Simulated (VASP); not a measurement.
# TiBrF3 (Pmmm) in VASP: relaxation of cell and atoms with PBE

Aim: the relaxation of cell and atoms of TiBrF3 with PBE.

Program: VASP 6.6.1. These are calculated values, not measurements. Logs are shortened: lines on timing, memory, paths and dates and some standing lists are left out, and cuts for length are marked.

## 1. The crystal as given

It takes space group Pmmm (No. 47, orthorhombic). Conventional cell: a = 4.060 Å, b = 4.191 Å, c = 4.412 Å, α = 90.00°, β = 90.00°, γ = 90.00°. Ti (site symmetry mmm) is surrounded by 6 F at 2.03 to 2.21 Å. Around Br (site symmetry mmm) lie 12 F at 2.92 to 3.04 Å. Around F (site symmetry mmm) lie 2 Ti at 2.03 Å. Around F (site symmetry mmm) lie 2 Ti at 2.21 Å. F (site symmetry mmm) has 2 Ti at 2.10 Å as nearest neighbours.

The cell was built by a generator and needn't be a form met in nature.

## 2. Relaxation of cell and atoms, PBE

INCAR reads:

```
PREC = Normal
ENCUT = 520
EDIFF = 1E-4
ISMEAR = 0
SIGMA = 0.15
LREAL = F
LASPH = T
NELM = 60
ALGO = Fast
ISIF = 3
LWAVE = F
LCHARG = F
GGA = PE
IBRION = 2
NSW = 24
EDIFFG = -0.08
```

KPOINTS reads:

```
Automatic mesh
0
Gamma
  4 3 3
```

POSCAR reads:

```
TiBrF3
1.0
    4.0599234700      0.0000000000      0.0000000000
    0.0000000000      4.1908887400      0.0000000000
    0.0000000000      0.0000000000      4.4119580900
Ti Br F
1 1 3
Direct
    0.5000000000      0.5000000000      0.5000000000
    0.0000000000      0.0000000000      0.0000000000
    0.0000000000      0.5000000000      0.5000000000
    0.5000000000      0.5000000000      0.0000000000
    0.5000000000      0.0000000000      0.5000000000
```

Potentials or basis: VASP PAW PBE potentials, release 64 (Ti_sv, Br, F).

Started as:

```
$ cat potpaw_PBE.64/Ti_sv/POTCAR potpaw_PBE.64/Br/POTCAR potpaw_PBE.64/F/POTCAR > POTCAR
$ mpirun -np 1 vasp_std > vasp.out
```

OUTCAR:

```text
PREC = Normal
   ENCUT = 520
   EDIFF = 1E-4
   ISMEAR = 0
   LREAL = F
   LASPH = T
   NELM = 60
   ISIF = 3
   GGA = PE
   IBRION = 2
   NSW = 24
   EDIFFG = -0.08

 ion  position               nearest neighbor table
   1  0.500  0.500  0.500-   3 2.03   3 2.03   5 2.10   5 2.10   4 2.21   4 2.21
   2  0.000  0.000  0.000-
   3  0.000  0.500  0.500-   1 2.03   1 2.03
   4  0.500  0.500  0.000-   1 2.21   1 2.21
   5  0.500  0.000  0.500-   1 2.10   1 2.10

  LATTYP: Found a simple orthorhombic cell.
 ALAT       =     4.0599234700
 B/A-ratio  =     1.0322580637
 C/A-ratio  =     1.0867096689

  Lattice vectors:

 A1 = (   4.0599234700,   0.0000000000,   0.0000000000)
 A2 = (   0.0000000000,   4.1908887400,   0.0000000000)
 A3 = (   0.0000000000,   0.0000000000,   4.4119580900)

Analysis of symmetry for initial positions (statically):
=====================================================================
 Subroutine PRICEL returns:
 Original cell was already a primitive cell.

 Routine SETGRP: Setting up the symmetry group for a
 simple orthorhombic supercell.

 Subroutine GETGRP returns: Found  8 space group operations
 (whereof  8 operations were pure point group operations)
 out of a pool of  8 trial point group operations.

The static configuration has the point symmetry D_2h.

Analysis of symmetry for dynamics (positions and initial velocities):
=====================================================================
 Subroutine PRICEL returns:
 Original cell was already a primitive cell.

 Routine SETGRP: Setting up the symmetry group for a
 simple orthorhombic supercell.

 Subroutine GETGRP returns: Found  8 space group operations
 (whereof  8 operations were pure point group operations)
 out of a pool of  8 trial point group operations.

The dynamic configuration has the point symmetry D_2h.

 Subroutine INISYM returns: Found  8 space group operations
 (whereof  8 operations are pure point group operations),
 and found     1 'primitive' translations

----------------------------------------------------------------------------------------

                                     Primitive cell

  volume of cell :      75.0681

  direct lattice vectors                    reciprocal lattice vectors
     4.059923470  0.000000000  0.000000000     0.246310062  0.000000000  0.000000000
     0.000000000  4.190888740  0.000000000     0.000000000  0.238612872  0.000000000
     0.000000000  0.000000000  4.411958090     0.000000000  0.000000000  0.226656731

  length of vectors
     4.059923470  4.190888740  4.411958090     0.246310062  0.238612872  0.226656731

[... 61 lines left out ...]
   NGX,Y,Z   is equivalent  to a cutoff of   9.83,  9.52, 10.55 a.u.
   NGXF,Y,Z  is equivalent  to a cutoff of  19.66, 19.04, 21.10 a.u.
 SYSTEM =  unknown system
   PREC   = normal    normal or accurate (medium, high low for compatibility)
   ISTART =      0    job   : 0-new  1-cont  2-samecut
   ICHARG =      2    charge: 1-file 2-atom 10-const
   ISPIN  =      1    spin polarized calculation?
   LNONCOLLINEAR =      F non collinear calculations
   LSORBIT =      F    spin-orbit coupling
   LASPH  =      T    aspherical Exc in radial PAW
   ENCUT  =  520.0 eV  38.22 Ry    6.18 a.u.   7.55  7.79  8.20*2*pi/ulx,y,z
   NELM   =     60;   NELMIN=  2; NELMDL= -5     # of ELM steps
   EDIFF  = 0.1E-03   stopping-criterion for ELM
   LREAL  =      F    real-space projection
   EDIFFG = -.8E-01   stopping-criterion for IOM
   NSW    =     24    number of steps for IOM
   IBRION =      2    ionic relax: 0-MD 1-quasi-New 2-CG
   NFREE  =      1    steps in history (QN), initial steepest desc. (CG)
   ISIF   =      3    stress and relaxation
   ISYM   =      2    0-nonsym 1-usesym 2-fastsym
   POTIM  = 0.5000    time-step for ionic-motion
   TEBEG  =    0.0;   TEEND  =   0.0 temperature during run
   PSTRESS=    0.0 pullay stress
   NELECT =      40.0000    total number of electrons
   NUPDOWN=      -1.0000    fix difference up-down
   EMIN   =  10.00;   EMAX   =-10.00  energy-range for DOS
   EFERMI =   0.00;   METHOD = LEGACY
   ISMEAR =     0;   SIGMA  =   0.15  broadening in eV -4-tet -1-fermi 0-gaus
   EFERMI_NEDOS =   21; number of points for ismear=-14 and -15
   IALGO  =     68    algorithm
   IMIX   =      4    mixing-type and parameters
     AMIX     =   0.40;   BMIX     =  1.00
     AMIX_MAG =   1.60;   BMIX_MAG =  1.00
  volume/ion in A,a.u.               =      15.01       101.32
  Fermi-wavevector in a.u.,A,eV,Ry     =   1.327220  2.508083 23.966852  1.761514
  Thomas-Fermi vector in A             =   2.456549
   LORBIT       =      0    0 simple, 1 ext, 2 COOP (PROOUT), +10 PAW based schemes
   GGA     = PE    functional components
   LHFCALC =     F    Hartree Fock is set to
   AEXX    =    0.0000 exact exchange contribution
   IVDW    =     0    specifies the selected vdW correction
   LEPSILON=     F    determine dielectric tensor
   LRPA    =     F    only Hartree local field effects (RPA)
 conjugate gradient relaxation of ions
 non-spin polarized calculation
 RMM-DIIS sequential band-by-band and
 Gauss-broadening in eV      SIGMA  =   0.15
  energy-cutoff  :      520.00
  volume of cell :       75.07
 maximum number of plane-waves:      2034
   NGX = 15   NGY = 15   NGZ = 17

--------------------------------------- Ionic step        1  -------------------------------------------

 number of electron      40.0000124 magnetization

 Free energy of the ion-electron system (eV)
  ---------------------------------------------------
  ext. energy  EPLUGINS =         0.00000000
  ---------------------------------------------------
  free energy    TOTEN  =       -25.66696265 eV

  energy without entropy =      -25.60108710  energy(sigma->0) =      -25.63402488

 E-fermi :   2.2986     XC(G=0):  -9.8614

 val. band max:        2.2929489612   @ k =   0.0000   0.0000   0.3333
 cond. band min:       2.3288303472   @ k =   0.0000   0.0000   0.0000
 fundamental gap:      0.0358813860
 Fermi energy:         2.2985925600

 k-point     1 :       0.0000    0.0000    0.0000
  band No.  band energies     occupation
      1     -56.9886      2.00000
      2     -33.1712      2.00000
      3     -33.1082      2.00000
      4     -33.0844      2.00000
      5     -21.6955      2.00000
      6     -21.1039      2.00000
[... 507 lines left out ...]
--------------------------------------- Ionic step        6  -------------------------------------------

 number of electron      40.0000036 magnetization

 Free energy of the ion-electron system (eV)
  ---------------------------------------------------
  ext. energy  EPLUGINS =         0.00000000
  ---------------------------------------------------
  free energy    TOTEN  =       -25.91214438 eV

  energy without entropy =      -25.85363458  energy(sigma->0) =      -25.88288948

 E-fermi :   3.3124     XC(G=0): -10.3786

 val. band max:        3.2980721390   @ k =   0.5000   0.3333   0.3333
 cond. band min:       3.5224354842   @ k =   0.0000   0.0000   0.0000
 fundamental gap:      0.2243633452
 Fermi energy:         3.3123845178

 k-point     1 :       0.0000    0.0000    0.0000
  band No.  band energies     occupation
      1     -55.8820      2.00000
      2     -32.0593      2.00000
      3     -32.0319      2.00000
      4     -32.0225      2.00000
      5     -20.8078      2.00000
      6     -20.4448      2.00000
[... 345 lines left out ...]
  FREE ENERGIE OF THE ION-ELECTRON SYSTEM (eV)
  ---------------------------------------------------
  free  energy   TOTEN  =       -25.9121443828 eV

  energy  without entropy=      -25.8536345782  energy(sigma->0) =      -25.88288948

 reached required accuracy - stopping structural energy minimisation
```

OSZICAR:

```text
N       E                     dE             d eps       ncg     rms          rms(c)
DAV:   1     0.468499212170E+03    0.46850E+03   -0.22134E+04   576   0.177E+03
DAV:   2     0.153913442635E+02   -0.45311E+03   -0.44726E+03   696   0.485E+02
DAV:   3    -0.339358854619E+02   -0.49327E+02   -0.49023E+02   800   0.155E+02
[... 55 lines left out ...]
RMM:   7    -0.259119716897E+02   -0.95009E-04   -0.10556E-03   505   0.178E-01    0.210E-02
RMM:   8    -0.259120198523E+02   -0.48163E-04   -0.52813E-04   429   0.114E-01
   5 F= -.25912020E+02 E0= -.25882810E+02  d E =-.418991E-01
       N       E                     dE             d eps       ncg     rms          rms(c)
DAV:   1    -0.259122283282E+02   -0.25664E-03   -0.11622E-02   736   0.105E+00    0.905E-02
RMM:   2    -0.259121443828E+02    0.83945E-04   -0.34004E-04   371   0.152E-01
   6 F= -.25912144E+02 E0= -.25882889E+02  d E =-.420237E-01
```

It took 39 s on 1 thread of Intel Xeon Platinum 8559C (Emerald Rapids), shared host; peak memory 0.16 GiB.

Results:

* Free energy: -25.9121 eV
* Relaxed volume: 13.58 Å³/atom
* Relaxed cell: a = 4.093 Å, b = 4.064 Å, c = 4.082 Å, α = 90.00°, β = 90.00°, γ = 90.00°
* Space group after relaxing (to 0.05 Å): Pm-3m (No. 221)
* Energy gained by relaxing: 49.0 meV/atom
* Ionic steps: 6
* Pressure after relaxing: 0.5 GPa
* Band gap on the k mesh: none (metal or under the smearing width)

Step by step:
```csv
step,energy change (eV),largest force (eV/Å),pressure (GPa),volume (Å³)
1,0.0000,0.0000,-7.38,75.07
2,-0.2030,0.0000,1.21,67.79
3,-0.2032,0.0000,0.88,67.96
4,-0.2357,0.0000,0.60,67.94
5,-0.2451,0.0000,0.60,67.90
6,-0.2452,0.0000,0.46,67.90
```

Final structure:
```xyz
5
Lattice="4.0928 0.0000 0.0000 0.0000 4.0644 0.0000 0.0000 0.0000 4.0819" Properties=species:S:1:pos:R:3 pbc="T T T"
Ti    2.0464    2.0322    2.0409
Br    0.0000    0.0000    0.0000
F     0.0000    2.0322    2.0409
F     2.0464    2.0322    0.0000
F     2.0464    0.0000    2.0409
```

Levels at points of the mesh, in eV from the Fermi level:
| k point | band 16 | band 17 | band 18 | band 19 | band 20 | band 21 | band 22 | band 23 | band 24 |
| --- | --- | --- | --- | --- | --- | --- | --- | --- | --- |
| (0.00, 0.00, 0.00) | -4.54 | -4.51 | -0.18 | -0.18 | -0.16 | 0.21 | 0.22 | 0.22 | 0.94 |
| (0.50, 0.00, 0.00) | -4.59 | -4.55 | -1.46 | -0.16 | -0.16 | -0.13 | 0.68 | 0.68 | 0.97 |

Caveat: the k mesh is coarse (spacing up to 0.50 Å⁻¹), so the values aren't converged; semilocal functionals often make such compounds metallic where correlation or magnetic order opens a gap, which also shifts bond lengths; the relaxation stopped at a loose force limit of 0.08 eV/Å, so its end isn't a converged minimum.
